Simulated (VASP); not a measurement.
All values below come from r2SCAN+rVV10, VASP's PBE PAW potentials (set 64) (plane waves; VASP).

A VASP calculation is set up with these files.

### INCAR
```
# general
SYSTEM  =ZnF2
PREC    =Accurate
ENCUT   =520
LREAL   =.FALSE.
LASPH   =.TRUE.   # aspherical one-centre terms

# electronic loop
EDIFF   =1E-6
NELM    =100   # most electronic steps
ALGO    =Normal
LMAXMIX =4
LMIXTAU =.TRUE.

# smearing
ISMEAR  =0   # Gaussian
SIGMA   =0.05   # width (eV)

# functional
METAGGA =R2SCAN
LUSE_VDW=.TRUE.
BPARAM  =11.95
CPARAM  =0.0093

# ions
IBRION  =2   # conjugate gradients
NSW     =60   # most ionic steps
ISIF    =3   # ions, shape and volume
EDIFFG  =-0.02   # ionic stop

# output
LWAVE   =.FALSE.
LCHARG  =.FALSE.
```

POSCAR:
```
ZnF2
1
    4.7138815176     0.0000000000     0.0000000000
    0.0000000000     4.7138815176     0.0000000000
    0.0000000000     0.0000000000     3.1398455168
Zn F
2 4
Direct
  1.0000000000   1.0000000000   0.0000000000
  0.5000000000   0.5000000000   0.5000000000
  0.3031691143   0.3031691143   0.0000000000
  0.8031691143   0.1968308857   0.5000000000
  0.1968308857   0.8031691143   0.5000000000
  0.6968308857   0.6968308857   1.0000000000
```

File KPOINTS:
```
Automatic
0
Gamma
  4 4 6
0 0 0
```

POTCAR, in this order: Zn F (PBE.64 set). Program: vasp_std.

Output

File OSZICAR:
```
       N       E                     dE             d eps       ncg     rms          rms(c)
DAV:   1     0.577733513976E+03    0.57773E+03   -0.28100E+04  1496   0.232E+03
DAV:   2     0.765896592371E+01   -0.57007E+03   -0.54637E+03  1682   0.543E+02
DAV:   3    -0.571610381222E+02   -0.64820E+02   -0.64483E+02  1712   0.197E+02
DAV:   4    -0.584423744335E+02   -0.12813E+01   -0.12802E+01  1691   0.297E+01
DAV:   5    -0.584532497471E+02   -0.10875E-01   -0.10875E-01  1733   0.265E+00    0.139E+01
DAV:   6    -0.469949927683E+02    0.11458E+02   -0.39430E+00  1893   0.454E+01    0.994E+00
DAV:   7    -0.433588636737E+02    0.36361E+01   -0.37015E+00  2032   0.212E+01    0.445E+00
DAV:   8    -0.507905941576E+02   -0.74317E+01   -0.23025E+00  1960   0.339E+01    0.152E+00
DAV:   9    -0.430324145775E+02    0.77582E+01   -0.13273E+00  1760   0.236E+01    0.126E+00
DAV:  10    -0.438466263035E+02   -0.81421E+00   -0.48884E-01  1488   0.580E+00    0.478E-01
DAV:  11    -0.438332115320E+02    0.13415E-01   -0.12316E-02  2026   0.242E+00    0.237E-01
DAV:  12    -0.439186728223E+02   -0.85461E-01   -0.17474E-02  1519   0.146E+00    0.169E-01
DAV:  13    -0.439474625019E+02   -0.28790E-01   -0.12138E-02  2094   0.229E+00    0.816E-02
DAV:  14    -0.439520310252E+02   -0.45685E-02   -0.33608E-03  1628   0.565E-01    0.838E-02
DAV:  15    -0.439521306716E+02   -0.99646E-04   -0.50833E-04  1719   0.441E-01    0.156E-01
DAV:  16    -0.439519914696E+02    0.13920E-03   -0.12770E-03  1609   0.762E-01    0.357E-02
DAV:  17    -0.439528505618E+02   -0.85909E-03   -0.28997E-04  1592   0.197E-01    0.991E-03
DAV:  18    -0.439528762947E+02   -0.25733E-04   -0.13570E-05  1775   0.330E-02    0.699E-03
DAV:  19    -0.439529198019E+02   -0.43507E-04   -0.43813E-06  1471   0.576E-02    0.924E-03
DAV:  20    -0.439529009956E+02    0.18806E-04   -0.80295E-06  1740   0.443E-02    0.130E-02
DAV:  21    -0.439529080682E+02   -0.70726E-05   -0.25652E-06  1367   0.414E-02    0.952E-03
DAV:  22    -0.439529094437E+02   -0.13754E-05   -0.24943E-06  1118   0.135E-02    0.727E-03
DAV:  23    -0.439529136972E+02   -0.42536E-05   -0.31717E-07   877   0.191E-02    0.554E-03
DAV:  24    -0.439529178284E+02   -0.41312E-05   -0.12511E-06   856   0.890E-03    0.200E-03
DAV:  25    -0.439529194352E+02   -0.16067E-05   -0.24157E-07   821   0.433E-03    0.132E-03
DAV:  26    -0.439529201116E+02   -0.67643E-06   -0.40506E-08   779   0.369E-03
   1 F= -.43952920E+02 E0= -.43952920E+02  d E =-.439529E+02
       N       E                     dE             d eps       ncg     rms          rms(c)
DAV:   1    -0.441434599823E+02   -0.19054E+00   -0.32056E+00  1827   0.257E+01    0.333E+00
DAV:   2    -0.439776379588E+02    0.16582E+00   -0.58487E-01  1728   0.901E+00    0.105E+00
DAV:   3    -0.439591189855E+02    0.18519E-01   -0.26517E-02  1883   0.420E+00    0.541E-01
DAV:   4    -0.439429707283E+02    0.16148E-01   -0.10336E-02  2103   0.229E+00    0.770E-02
DAV:   5    -0.439545344108E+02   -0.11564E-01   -0.15196E-02  1488   0.118E+00    0.756E-02
DAV:   6    -0.439585334037E+02   -0.39990E-02   -0.11063E-03  1584   0.383E-01    0.231E-02
DAV:   7    -0.439586376106E+02   -0.10421E-03   -0.20073E-04  1623   0.184E-01    0.959E-03
DAV:   8    -0.439585828289E+02    0.54782E-04   -0.48781E-05  1488   0.105E-01    0.747E-03
DAV:   9    -0.439586398662E+02   -0.57037E-04   -0.28498E-05  1664   0.818E-02    0.532E-03
DAV:  10    -0.439586680463E+02   -0.28180E-04   -0.16167E-05  1488   0.362E-02    0.126E-03
DAV:  11    -0.439586684628E+02   -0.41644E-06   -0.35485E-07  1122   0.109E-02
   2 F= -.43958668E+02 E0= -.43958668E+02  d E =-.574835E-02
       N       E                     dE             d eps       ncg     rms          rms(c)
DAV:   1    -0.439662554248E+02   -0.75874E-02   -0.12197E-01  1813   0.505E+00    0.643E-01
DAV:   2    -0.439595170298E+02    0.67384E-02   -0.21684E-02  1720   0.176E+00    0.205E-01
DAV:   3    -0.439588420594E+02    0.67497E-03   -0.10274E-03  1860   0.846E-01    0.107E-01
DAV:   4    -0.439584439192E+02    0.39814E-03   -0.39793E-04  2135   0.445E-01    0.149E-02
DAV:   5    -0.439588519611E+02   -0.40804E-03   -0.56896E-04  1488   0.229E-01    0.135E-02
DAV:   6    -0.439590042516E+02   -0.15229E-03   -0.46781E-05  1520   0.771E-02    0.361E-03
DAV:   7    -0.439590010063E+02    0.32452E-05   -0.51827E-06  1514   0.369E-02    0.146E-03
DAV:   8    -0.439589978371E+02    0.31693E-05   -0.14312E-06   912   0.213E-02    0.159E-03
DAV:   9    -0.439589977083E+02    0.12877E-06   -0.60852E-07   912   0.184E-02
   3 F= -.43958998E+02 E0= -.43958998E+02  d E =-.607760E-02
       N       E                     dE             d eps       ncg     rms          rms(c)
DAV:   1    -0.439596850709E+02   -0.68723E-03   -0.11237E-02  1813   0.153E+00    0.195E-01
DAV:   2    -0.439589702840E+02    0.71479E-03   -0.19975E-03  1735   0.533E-01    0.622E-02
DAV:   3    -0.439589154457E+02    0.54838E-04   -0.93745E-05  1852   0.256E-01    0.323E-02
DAV:   4    -0.439589058433E+02    0.96024E-05   -0.36002E-05  2143   0.135E-01    0.453E-03
DAV:   5    -0.439589503488E+02   -0.44505E-04   -0.52180E-05  1488   0.690E-02    0.412E-03
DAV:   6    -0.439589616541E+02   -0.11305E-04   -0.40667E-06  1360   0.231E-02    0.127E-03
DAV:   7    -0.439589602777E+02    0.13764E-05   -0.62639E-07   905   0.133E-02    0.492E-04
DAV:   8    -0.439589590593E+02    0.12184E-05   -0.23357E-07   744   0.989E-03    0.701E-04
DAV:   9    -0.439589595066E+02   -0.44724E-06   -0.46252E-08   744   0.594E-03
   4 F= -.43958960E+02 E0= -.43958960E+02  d E =-.603939E-02
       N       E                     dE             d eps       ncg     rms          rms(c)
DAV:   1    -0.439590016542E+02   -0.42595E-04   -0.71921E-04  1806   0.387E-01    0.494E-02
DAV:   2    -0.439589298903E+02    0.71764E-04   -0.12816E-04  1735   0.136E-01    0.158E-02
DAV:   3    -0.439589282856E+02    0.16048E-05   -0.59457E-06  1650   0.647E-02    0.817E-03
DAV:   4    -0.439589347626E+02   -0.64770E-05   -0.12820E-06   919   0.344E-02    0.146E-03
DAV:   5    -0.439589398418E+02   -0.50793E-05   -0.35592E-06  1312   0.239E-02    0.122E-03
DAV:   6    -0.439589402191E+02   -0.37725E-06   -0.45514E-07   912   0.763E-03
   5 F= -.43958940E+02 E0= -.43958940E+02  d E =-.602011E-02
       N       E                     dE             d eps       ncg     rms          rms(c)
DAV:   1    -0.439592616519E+02   -0.32181E-03   -0.45165E-02  1502   0.169E+00    0.144E-01
DAV:   2    -0.439591919366E+02    0.69715E-04   -0.20088E-03  1726   0.440E-01    0.795E-02
DAV:   3    -0.439590843265E+02    0.10761E-03   -0.10808E-04  1958   0.130E-01    0.276E-02
DAV:   4    -0.439590604205E+02    0.23906E-04   -0.59540E-05  1784   0.937E-02    0.437E-03
DAV:   5    -0.439590734671E+02   -0.13047E-04   -0.50540E-05  1488   0.796E-02    0.380E-03
DAV:   6    -0.439590996333E+02   -0.26166E-04   -0.62049E-06  1502   0.267E-02    0.217E-03
DAV:   7    -0.439591015014E+02   -0.18681E-05   -0.44266E-07  1031   0.745E-03    0.664E-04
DAV:   8    -0.439591013722E+02    0.12912E-06   -0.60555E-07   912   0.897E-03
   6 F= -.43959101E+02 E0= -.43959101E+02  d E =-.161153E-03
```

### OUTCAR
```
------------------------ aborting loop because EDIFF is reached ----------------------------------------
  FORCE on cell =-STRESS in cart. coord.  units (eV):
  Direction    XX          YY          ZZ          XY          YZ          ZX
  --------------------------------------------------------------------------------------
  Total       -0.0473724     -0.0473724      0.0547547      0.0000000      0.0000000      0.0000000
  in kB       -1.1027687     -1.1027687      1.2746177      0.0000000      0.0000000      0.0000000
  external PRESSURE =      -0.3103066 kB  Pullay stress =       0.0000000 kB
  volume of cell :       68.83
      direct lattice vectors                 reciprocal lattice vectors
     4.690496347 -0.000000000  0.000000000     0.213197053  0.000000000  0.000000000
     0.000000000  4.690496347  0.000000000     0.000000000  0.213197053  0.000000000
     0.000000000  0.000000000  3.128342485     0.000000000  0.000000000  0.319658095
 POSITION                                       TOTAL-FORCE (eV/Angst)
 -----------------------------------------------------------------------------------
      4.69050     -0.00000      0.00000         0.000000     -0.000000      0.000000
      2.34525      2.34525      1.56417         0.000000     -0.000000      0.000000
      1.42135      1.42135      0.00000        -0.007576     -0.007576     -0.000000
      3.76660      0.92389      1.56417        -0.007576      0.007576      0.000000
      0.92389      3.76660      1.56417         0.007576     -0.007576      0.000000
      3.26914      3.26914      3.12834         0.007576      0.007576      0.000000
 -----------------------------------------------------------------------------------
    total drift:                                0.000000      0.000000     -0.000000
  FREE ENERGIE OF THE ION-ELECTRON SYSTEM (eV)
  ---------------------------------------------------
  free  energy   TOTEN  =       -43.9591013722 eV

  energy  without entropy=      -43.9591013722  energy(sigma->0) =      -43.95910137

 reached required accuracy - stopping structural energy minimisation
```
(Selected blocks of OUTCAR.)

**CONTCAR**
```
ZnF2
   1.00000000000000
     4.6904963474256975   -0.0000000000000000    0.0000000000000000
     0.0000000000000000    4.6904963474256975    0.0000000000000000
     0.0000000000000000    0.0000000000000000    3.1283424848481909
  Zn              F
     2     4
Direct
     1.0000000000000000    0.0000000000000000    0.0000000000000000
     0.5000000000000000    0.5000000000000000    0.5000000000000000
     0.3030286369756302    0.3030286369756302    0.0000000000000000
     0.8030286369756301    0.1969713630243698    0.5000000000000000
     0.1969713630243698    0.8030286369756301    0.5000000000000000
     0.6969713630243699    0.6969713630243699    1.0000000000000000
```

The compound is ZnF2 in the rutile structure. This run relaxes it. Symmetry was kept, so distortions that lower it aren't found. The start is the result of an earlier pass.
